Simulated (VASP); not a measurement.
All values below come from PBE GGA, VASP's PBE PAW potentials (set 64) (plane waves; VASP 6.6.1).

A VASP calculation is set up with these files.

INCAR:
```
# general
SYSTEM =Zn35NO35
PREC   =Normal
ENCUT  =400
LREAL  =Auto
LASPH  =.TRUE.
ISYM   =0
NELECT =634.0

# electronic loop
EDIFF  =1E-5
NELM   =100
NELMIN =4
ALGO   =Fast
LMAXMIX=4

# smearing
ISMEAR =0
SIGMA  =0.05

# functional
GGA    =PE

# spin
ISPIN  =2
MAGMOM =71*0.0282
NUPDOWN=2

# ions
IBRION =2
NSW    =70
ISIF   =2
EDIFFG =-0.03

# output
LWAVE  =.TRUE.
LCHARG =.FALSE.
LORBIT =10
```

File POSCAR:
```
Zn35NO35
1
    4.9323206973    -8.5430314063     0.0000000000
    4.9323206973     8.5430314063     0.0000000000
    0.0000000000     0.0000000000    10.5847754337
Zn O N
35 35 1
Direct
  0.2222220000   0.1111110000   0.2500000000
  0.1111110000   0.2222220000   0.0000000000
  0.2222220000   0.1111110000   0.7500000000
  0.1111110000   0.2222220000   0.5000000000
  0.2222220000   0.4444440000   0.2500000000
  0.1111110000   0.5555560000   0.0000000000
  0.2222220000   0.4444440000   0.7500000000
  0.1111110000   0.5555560000   0.5000000000
  0.2222220000   0.7777780000   0.2500000000
  0.1111110000   0.8888890000   0.0000000000
  0.2222220000   0.7777780000   0.7500000000
  0.1111110000   0.8888890000   0.5000000000
  0.5555560000   0.1111110000   0.2500000000
  0.4444440000   0.2222220000   0.0000000000
  0.5555560000   0.1111110000   0.7500000000
  0.5555560000   0.4444440000   0.2500000000
  0.4444440000   0.5555560000   0.0000000000
  0.5555560000   0.4444440000   0.7500000000
  0.4444440000   0.5555560000   0.5000000000
  0.5555560000   0.7777780000   0.2500000000
  0.4444440000   0.8888890000   0.0000000000
  0.5555560000   0.7777780000   0.7500000000
  0.4444440000   0.8888890000   0.5000000000
  0.8888890000   0.1111110000   0.2500000000
  0.7777780000   0.2222220000   0.0000000000
  0.8888890000   0.1111110000   0.7500000000
  0.7777780000   0.2222220000   0.5000000000
  0.8888890000   0.4444440000   0.2500000000
  0.7777780000   0.5555560000   0.0000000000
  0.8888890000   0.4444440000   0.7500000000
  0.7777780000   0.5555560000   0.5000000000
  0.8888890000   0.7777780000   0.2500000000
  0.7777780000   0.8888890000   0.0000000000
  0.8888890000   0.7777780000   0.7500000000
  0.7777780000   0.8888890000   0.5000000000
  0.2247680000   0.1085880000   0.4387780000
  0.1111110000   0.2222220000   0.1910000000
  0.2222220000   0.1111110000   0.9410000000
  0.1111110000   0.2222220000   0.6910000000
  0.2222220000   0.4444440000   0.4410000000
  0.1111110000   0.5555560000   0.1910000000
  0.2222220000   0.4444440000   0.9410000000
  0.1111110000   0.5555560000   0.6910000000
  0.2222220000   0.7777780000   0.4410000000
  0.1111110000   0.8888890000   0.1910000000
  0.2222220000   0.7777780000   0.9410000000
  0.1111110000   0.8888890000   0.6910000000
  0.5549370000   0.1081280000   0.4377900000
  0.4444440000   0.2222220000   0.1910000000
  0.5555560000   0.1111110000   0.9410000000
  0.4449260000   0.2279040000   0.6865920000
  0.4444440000   0.5555560000   0.1910000000
  0.5555560000   0.4444440000   0.9410000000
  0.4444440000   0.5555560000   0.6910000000
  0.5555560000   0.7777780000   0.4410000000
  0.4444440000   0.8888890000   0.1910000000
  0.5555560000   0.7777780000   0.9410000000
  0.4444440000   0.8888890000   0.6910000000
  0.8888890000   0.1111110000   0.4410000000
  0.7777780000   0.2222220000   0.1910000000
  0.8888890000   0.1111110000   0.9410000000
  0.7777780000   0.2222220000   0.6910000000
  0.8888890000   0.4444440000   0.4410000000
  0.7777780000   0.5555560000   0.1910000000
  0.8888890000   0.4444440000   0.9410000000
  0.7777780000   0.5555560000   0.6910000000
  0.8888890000   0.7777780000   0.4410000000
  0.7777780000   0.8888890000   0.1910000000
  0.8888890000   0.7777780000   0.9410000000
  0.7777780000   0.8888890000   0.6910000000
  0.5597350000   0.4435220000   0.4396280000
```

File KPOINTS:
```
Automatic mesh
0
Gamma
1 1 1
0 0 0
```

POTCAR, in this order: Zn O N (PBE.64 set). Program: vasp_gam.

What VASP printed:

### OSZICAR
```
...
RMM:   6    -0.313995063339E+03    0.12296E-03   -0.89222E-04  1532   0.515E-02    0.702E-02
RMM:   7    -0.313995087454E+03   -0.24115E-04   -0.18785E-04  1456   0.272E-02    0.359E-02
RMM:   8    -0.313995083712E+03    0.37422E-05   -0.46164E-05  1079   0.126E-02
   6 F= -.31399508E+03 E0= -.31397954E+03  d E =-.321791E-01  mag=     2.0000
       N       E                     dE             d eps       ncg     rms          rms(c)
DAV:   1    -0.313967944406E+03    0.27143E-01   -0.17311E+01  1584   0.730E+00    0.780E-01
RMM:   2    -0.314000990842E+03   -0.33046E-01   -0.31037E-01  1528   0.105E+00    0.506E-01
RMM:   3    -0.314005102782E+03   -0.41119E-02   -0.39472E-02  1528   0.382E-01    0.358E-01
RMM:   4    -0.314005021828E+03    0.80955E-04   -0.53108E-03  1546   0.144E-01    0.298E-01
RMM:   5    -0.314004519612E+03    0.50222E-03   -0.14941E-03  1536   0.768E-02    0.153E-01
RMM:   6    -0.314004419947E+03    0.99665E-04   -0.78532E-04  1531   0.483E-02    0.550E-02
RMM:   7    -0.314004450465E+03   -0.30518E-04   -0.14843E-04  1418   0.251E-02    0.252E-02
RMM:   8    -0.314004450138E+03    0.32640E-06   -0.40363E-05  1045   0.111E-02
   7 F= -.31400445E+03 E0= -.31398904E+03  d E =-.415455E-01  mag=     2.0000
       N       E                     dE             d eps       ncg     rms          rms(c)
DAV:   1    -0.313970495681E+03    0.33955E-01   -0.21321E+01  1552   0.820E+00    0.896E-01
RMM:   2    -0.314016552065E+03   -0.46056E-01   -0.44185E-01  1528   0.128E+00    0.638E-01
RMM:   3    -0.314022044488E+03   -0.54924E-02   -0.58068E-02  1529   0.480E-01    0.509E-01
RMM:   4    -0.314021087212E+03    0.95728E-03   -0.73290E-03  1546   0.179E-01    0.297E-01
RMM:   5    -0.314020514508E+03    0.57270E-03   -0.20607E-03  1535   0.929E-02    0.169E-01
RMM:   6    -0.314020378001E+03    0.13651E-03   -0.11869E-03  1531   0.576E-02    0.605E-02
RMM:   7    -0.314020413791E+03   -0.35790E-04   -0.21747E-04  1487   0.294E-02    0.320E-02
RMM:   8    -0.314020412800E+03    0.99138E-06   -0.55526E-05  1100   0.132E-02
   8 F= -.31402041E+03 E0= -.31400485E+03  d E =-.159627E-01  mag=     2.0000
       N       E                     dE             d eps       ncg     rms          rms(c)
DAV:   1    -0.314019120959E+03    0.12928E-02   -0.68417E-01  1728   0.147E+00    0.163E-01
RMM:   2    -0.314020648467E+03   -0.15275E-02   -0.14620E-02  1528   0.232E-01    0.121E-01
RMM:   3    -0.314020813895E+03   -0.16543E-03   -0.19082E-03  1528   0.873E-02    0.912E-02
RMM:   4    -0.314020787697E+03    0.26199E-04   -0.25146E-04  1517   0.328E-02    0.549E-02
RMM:   5    -0.314020769864E+03    0.17833E-04   -0.69813E-05  1208   0.170E-02    0.319E-02
RMM:   6    -0.314020765372E+03    0.44913E-05   -0.39145E-05  1069   0.109E-02
   9 F= -.31402077E+03 E0= -.31400517E+03  d E =-.163152E-01  mag=     2.0000
       N       E                     dE             d eps       ncg     rms          rms(c)
DAV:   1    -0.314015500870E+03    0.52690E-02   -0.53455E+00  1568   0.434E+00    0.419E-01
RMM:   2    -0.314025606857E+03   -0.10106E-01   -0.10268E-01  1528   0.650E-01    0.312E-01
RMM:   3    -0.314026583201E+03   -0.97634E-03   -0.13251E-02  1529   0.241E-01    0.241E-01
RMM:   4    -0.314026413968E+03    0.16923E-03   -0.17686E-03  1547   0.907E-02    0.155E-01
RMM:   5    -0.314026259101E+03    0.15487E-03   -0.47347E-04  1530   0.470E-02    0.860E-02
RMM:   6    -0.314026242185E+03    0.16916E-04   -0.24804E-04  1517   0.288E-02    0.341E-02
RMM:   7    -0.314026249306E+03   -0.71205E-05   -0.52818E-05  1144   0.148E-02
  10 F= -.31402625E+03 E0= -.31401061E+03  d E =-.548393E-02  mag=     2.0000
       N       E                     dE             d eps       ncg     rms          rms(c)
DAV:   1    -0.314024063901E+03    0.21783E-02   -0.11457E+00  1584   0.201E+00    0.201E-01
RMM:   2    -0.314026258540E+03   -0.21946E-02   -0.22314E-02  1528   0.302E-01    0.146E-01
RMM:   3    -0.314026483111E+03   -0.22457E-03   -0.29050E-03  1529   0.113E-01    0.114E-01
RMM:   4    -0.314026451737E+03    0.31374E-04   -0.39845E-04  1546   0.428E-02    0.732E-02
RMM:   5    -0.314026420950E+03    0.30787E-04   -0.10476E-04  1384   0.221E-02    0.403E-02
RMM:   6    -0.314026418849E+03    0.21010E-05   -0.51002E-05  1135   0.132E-02
  11 F= -.31402642E+03 E0= -.31401078E+03  d E =-.565348E-02  mag=     2.0000
       N       E                     dE             d eps       ncg     rms          rms(c)
DAV:   1    -0.314026319723E+03    0.10123E-03   -0.10378E-01  1680   0.605E-01    0.542E-02
RMM:   2    -0.314026513687E+03   -0.19396E-03   -0.19987E-03  1528   0.914E-02    0.403E-02
RMM:   3    -0.314026530701E+03   -0.17013E-04   -0.25444E-04  1482   0.339E-02    0.294E-02
RMM:   4    -0.314026528322E+03    0.23785E-05   -0.33289E-05  1006   0.125E-02
  12 F= -.31402653E+03 E0= -.31401089E+03  d E =-.576295E-02  mag=     2.0000
       N       E                     dE             d eps       ncg     rms          rms(c)
DAV:   1    -0.314025127808E+03    0.14029E-02   -0.18659E+00  1560   0.259E+00    0.222E-01
RMM:   2    -0.314028003127E+03   -0.28753E-02   -0.30138E-02  1528   0.361E-01    0.165E-01
RMM:   3    -0.314028245936E+03   -0.24281E-03   -0.38599E-03  1528   0.132E-01    0.123E-01
RMM:   4    -0.314028218432E+03    0.27505E-04   -0.51241E-04  1543   0.494E-02    0.872E-02
RMM:   5    -0.314028183228E+03    0.35203E-04   -0.14659E-04  1456   0.258E-02    0.579E-02
RMM:   6    -0.314028168869E+03    0.14359E-04   -0.71796E-05  1296   0.160E-02    0.282E-02
RMM:   7    -0.314028168806E+03    0.63825E-07   -0.21665E-05   973   0.938E-03
  13 F= -.31402817E+03 E0= -.31401253E+03  d E =-.164048E-02  mag=     2.0000
       N       E                     dE             d eps       ncg     rms          rms(c)
DAV:   1    -0.314027930372E+03    0.23850E-03   -0.16214E-01  1632   0.763E-01    0.705E-02
RMM:   2    -0.314028184719E+03   -0.25435E-03   -0.26630E-03  1528   0.108E-01    0.519E-02
RMM:   3    -0.314028208950E+03   -0.24230E-04   -0.35061E-04  1523   0.396E-02    0.404E-02
RMM:   4    -0.314028206082E+03    0.28671E-05   -0.49345E-05  1186   0.152E-02
  14 F= -.31402821E+03 E0= -.31401258E+03  d E =-.167776E-02  mag=     2.0000
       N       E                     dE             d eps       ncg     rms          rms(c)
DAV:   1    -0.314026816731E+03    0.13922E-02   -0.12328E+00  1584   0.205E+00    0.179E-01
RMM:   2    -0.314028878696E+03   -0.20620E-02   -0.21562E-02  1528   0.292E-01    0.118E-01
RMM:   3    -0.314029048253E+03   -0.16956E-03   -0.27497E-03  1530   0.106E-01    0.794E-02
RMM:   4    -0.314029057947E+03   -0.96936E-05   -0.35549E-04  1543   0.395E-02    0.776E-02
RMM:   5    -0.314029024213E+03    0.33733E-04   -0.95481E-05  1333   0.201E-02    0.425E-02
RMM:   6    -0.314029018516E+03    0.56977E-05   -0.44585E-05  1088   0.119E-02
  15 F= -.31402902E+03 E0= -.31401339E+03  d E =-.812433E-03  mag=     2.0000
       N       E                     dE             d eps       ncg     rms          rms(c)
DAV:   1    -0.314028598258E+03    0.42596E-03   -0.21324E-01  1616   0.852E-01    0.816E-02
RMM:   2    -0.314028950525E+03   -0.35227E-03   -0.37161E-03  1528   0.121E-01    0.540E-02
RMM:   3    -0.314028980535E+03   -0.30010E-04   -0.47724E-04  1528   0.443E-02    0.317E-02
RMM:   4    -0.314028983859E+03   -0.33242E-05   -0.66842E-05  1254   0.165E-02
  16 F= -.31402898E+03 E0= -.31401333E+03  d E =-.777776E-03  mag=     2.0000
       N       E                     dE             d eps       ncg     rms          rms(c)
DAV:   1    -0.314028889883E+03    0.90651E-04   -0.71079E-02  1618   0.493E-01    0.477E-02
RMM:   2    -0.314029021212E+03   -0.13133E-03   -0.13525E-03  1528   0.754E-02    0.352E-02
RMM:   3    -0.314029032926E+03   -0.11715E-04   -0.18540E-04  1470   0.285E-02    0.238E-02
RMM:   4    -0.314029031271E+03    0.16554E-05   -0.24062E-05   949   0.108E-02
  17 F= -.31402903E+03 E0= -.31401338E+03  d E =-.825188E-03  mag=     2.0000
```

**OUTCAR**
```
------------------------ aborting loop because EDIFF is reached ----------------------------------------
  FORCE on cell =-STRESS in cart. coord.  units (eV):
  Direction    XX          YY          ZZ          XY          YZ          ZX
  --------------------------------------------------------------------------------------
  Total      -30.7334097    -30.2141185    -31.7840766      0.0050387     -0.0619410     -0.1176340
  in kB      -55.2009275    -54.2682176    -57.0880524      0.0090502     -0.1112535     -0.2112850
  external PRESSURE =     -55.5190658 kB  Pullay stress =       0.0000000 kB
  volume of cell :      892.02
      direct lattice vectors                 reciprocal lattice vectors
     4.932320697 -8.543031406  0.000000000     0.101372159 -0.058527234  0.000000000
     4.932320697  8.543031406  0.000000000     0.101372159  0.058527234  0.000000000
     0.000000000  0.000000000 10.584775434     0.000000000  0.000000000  0.094475316
  FREE ENERGIE OF THE ION-ELECTRON SYSTEM (eV)
  ---------------------------------------------------
  free  energy   TOTEN  =      -314.0290312709 eV

  energy  without entropy=     -313.9977361656  energy(sigma->0) =     -314.01338372

 total charge

# of ion       s       p       d       tot
------------------------------------------
    1        0.444   0.461   9.877  10.782
    2        0.441   0.457   9.884  10.782
    3        0.445   0.464   9.878  10.787
    4        0.449   0.473   9.878  10.799
    5        0.439   0.451   9.882  10.772
    6        0.440   0.454   9.885  10.778
    7        0.441   0.456   9.883  10.780
    8        0.444   0.460   9.880  10.784
    9        0.440   0.453   9.883  10.776
   10        0.441   0.457   9.884  10.783
   11        0.440   0.454   9.884  10.778
   12        0.450   0.471   9.875  10.796
   13        0.444   0.461   9.877  10.782
   14        0.436   0.445   9.880  10.761
   15        0.445   0.464   9.878  10.787
   16        0.477   0.494   9.847  10.818
   17        0.443   0.460   9.884  10.786
   18        0.445   0.467   9.881  10.792
   19        0.481   0.504   9.846  10.832
   20        0.437   0.448   9.881  10.766
   21        0.441   0.457   9.884  10.783
   22        0.441   0.456   9.883  10.780
   23        0.449   0.470   9.875  10.795
   24        0.438   0.449   9.882  10.769
   25        0.441   0.457   9.884  10.782
   26        0.440   0.455   9.884  10.779
   27        0.449   0.472   9.878  10.799
   28        0.439   0.451   9.882  10.772
   29        0.443   0.460   9.884  10.787
   30        0.441   0.456   9.883  10.780
   31        0.481   0.503   9.846  10.831
   32        0.437   0.448   9.881  10.767
   33        0.439   0.452   9.884  10.775
   34        0.441   0.456   9.883  10.780
   35        0.436   0.447   9.878  10.761
   36        1.581   3.418   0.000   4.999
   37        1.573   3.450   0.000   5.023
   38        1.574   3.448   0.000   5.022
   39        1.572   3.452   0.000   5.024
   40        1.573   3.446   0.000   5.020
   41        1.572   3.452   0.000   5.024
   42        1.572   3.453   0.000   5.025
   43        1.572   3.451   0.000   5.023
   44        1.572   3.451   0.000   5.023
   45        1.573   3.451   0.000   5.023
   46        1.572   3.454   0.000   5.025
   47        1.572   3.453   0.000   5.024
   48        1.581   3.418   0.000   4.999
   49        1.573   3.444   0.000   5.017
   50        1.574   3.448   0.000   5.022
   51        1.577   3.433   0.000   5.010
   52        1.574   3.444   0.000   5.019
   53        1.574   3.450   0.000   5.024
   54        1.573   3.450   0.000   5.023
   55        1.578   3.431   0.000   5.010
   56        1.573   3.451   0.000   5.023
   57        1.572   3.453   0.000   5.025
   58        1.572   3.452   0.000   5.024
   59        1.576   3.441   0.000   5.017
   60        1.573   3.450   0.000   5.023
   61        1.572   3.453   0.000   5.025
   62        1.571   3.452   0.000   5.024
   63        1.573   3.446   0.000   5.020
   64        1.575   3.444   0.000   5.019
   65        1.572   3.453   0.000   5.025
   66        1.573   3.450   0.000   5.023
   67        1.578   3.431   0.000   5.010
   68        1.571   3.452   0.000   5.023
   69        1.572   3.453   0.000   5.025
   70        1.571   3.453   0.000   5.025
   71        1.287   2.227   0.000   3.514
--------------------------------------------------
tot         71.936 139.008 345.738 556.681

 magnetization (x)

# of ion       s       p       d       tot
------------------------------------------
    1       -0.001  -0.001   0.006   0.004
    2       -0.000  -0.000  -0.002  -0.002
    3       -0.000  -0.001   0.000  -0.002
    4       -0.001  -0.001   0.007   0.005
    5       -0.001  -0.000   0.001   0.000
    6        0.000  -0.000  -0.002  -0.002
    7       -0.000   0.000   0.000   0.000
    8       -0.001   0.001   0.007   0.007
    9       -0.000  -0.000  -0.001  -0.001
   10       -0.000  -0.000  -0.002  -0.002
...
```
(Selected blocks of OUTCAR.)

File CONTCAR:
```
Zn35NO35
   1.00000000000000
     4.9323206972999998   -8.5430314063000008    0.0000000000000000
     4.9323206972999998    8.5430314063000008    0.0000000000000000
     0.0000000000000000    0.0000000000000000   10.5847754337000008
  Zn              O               N
    35    35     1
Direct
     0.2240719944463143    0.1115725678197679    0.2523911093091583
     0.1108071158652010    0.2213538823360081    0.0006611699923037
     0.2252803405886493    0.1125707267298173    0.7467789981112586
     0.1124526324767489    0.2206125242303583    0.5006509996015813
     0.2224453560729046    0.4439321779769632    0.2508237715657209
     0.1111816889236229    0.5556245043049803    0.0017885383565186
     0.2215674609806920    0.4434975103385379    0.7516965277791203
     0.1115388253963358    0.5561103251158781    0.5015561080636788
     0.2225979207765500    0.7783567944921066    0.2507340280308168
     0.1111282663548361    0.8889982270095855    0.0005601025528653
     0.2225893382474668    0.7784782190386896    0.7509462413964962
     0.1151800831813445    0.8930475578478598    0.5002478761422416
     0.5545439434865971    0.1115364920132171    0.2523454835700069
     0.4440964871089485    0.2214749720423566    0.9941452976662916
     0.5541020837343422    0.1126575744874875    0.7466014414841949
     0.5529238399122407    0.4389330123266548    0.2496484883403792
     0.4446078729272653    0.5560583855557658    0.0000115084846041
     0.5552035206828223    0.4436252291507960    0.7493345107237199
     0.4422614634100825    0.5526963779619661    0.5030062497590021
     0.5545219728826525    0.7770275469989784    0.2516083201021307
     0.4445791356564034    0.8890587674516849    0.0004072622453111
     0.5564471591059008    0.7794447143109123    0.7507175574408389
     0.4448876517416832    0.8930037720853991    0.5001503920732692
     0.8893117978913893    0.1117924226900585    0.2512613366770932
     0.7772305474858030    0.2213983852593983    0.0006016611731047
     0.8887748530508369    0.1107825241217804    0.7507643145179458
     0.7754117893236228    0.2206086761608883    0.5006697932461278
     0.8883600889434957    0.4439653100023021    0.2508600317471802
     0.7782401705755285    0.5560837845189133    0.0000669934306854
     0.8887677521429445    0.4435811995923645    0.7516466049916388
     0.7776114599316067    0.5528900233049309    0.5030089696524797
     0.8893390698397048    0.7770897347984006    0.2516671402189601
     0.7777414018165871    0.8887766151326899    0.0023558323144170
     0.8897323257460861    0.7795419575027328    0.7507616961351905
     0.7776701859036519    0.8883899321150652    0.4985686713877278
     0.2025205527381289    0.1015152457845931    0.4340587045733841
     0.1111972848333168    0.2227746474588524    0.1893768325927114
     0.2198109891199544    0.1096780058647737    0.9395984564969622
     0.1105865316867604    0.2226376135953457    0.6904033976145726
     0.2217423203775859    0.4446261659118936    0.4415242252653892
     0.1109743528801860    0.5551120900199648    0.1912641030382546
     0.2221593003433047    0.4446783672983016    0.9407339180299352
     0.1112078241624979    0.5556055726798736    0.6908392378685103
     0.2218729281898859    0.7767316651246668    0.4410337610245090
     0.1103155253437403    0.8873889035888209    0.1893392905312387
     0.2219054527884149    0.7771397362894209    0.9401673725356511
     0.1108844659914729    0.8884634903530830    0.6900533984081698
     0.5663439774254095    0.1014888287298191    0.4338767884086576
     0.4437606509515802    0.2206391420525654    0.1858349354253590
     0.5566431071767851    0.1098045044966248    0.9394619162749899
     0.4456358193115032    0.2245457121086817    0.7090480898730429
     0.4442242004564158    0.5544392057711213    0.1889487145938828
     0.5569670201008098    0.4470112692877442    0.9409232576217343
     0.4438296958260003    0.5567738845307068    0.6912794231131852
     0.5532807116712364    0.7754227882574036    0.4416772200956360
     0.4438302092560535    0.8873228250462981    0.1892475869938680
     0.5561600687369487    0.7780397134599704    0.9399300376538624
     0.4442630418755285    0.8884418129371683    0.6900372268141227
     0.8894721582630224    0.1116947044150829    0.4409306285968606
     0.7785582756256797    0.2228565735640481    0.1892865727532612
     0.8885550295534549    0.1104327844711920    0.9401358323948925
     0.7788665715080205    0.2227157000465330    0.6904340664125138
     0.8899396047629899    0.4446419385828352    0.4414931371182460
     0.7771656826460548    0.5545583179411642    0.1889510359784382
     0.8892886276901869    0.4447225024696613    0.9406913476837234
     0.7797424030691154    0.5568078076056483    0.6912764485754330
     0.8893132017670737    0.7756903081081511    0.4416996094265649
     0.7775513970717136    0.8883157547768845    0.1918836730568077
     0.8886181216588473    0.7780076629252100    0.9399818930283451
     0.7778023289968091    0.8889641628669519    0.6889817322554224
     0.5699469695326530    0.4727701647536468    0.4313390995878786
```

At this cut-off the stress carries a Pulay error, which pulls relaxed volumes low. The cell is charged, with a uniform compensating background. The supercell is sampled at Γ alone, which is coarse: total energies, pressure and levels can be off, energies of defects by several tenths of an eV.

The cell is a supercell with a defect, built from ZnO (wurtzite): N_O-vac_Zn, charge +1.
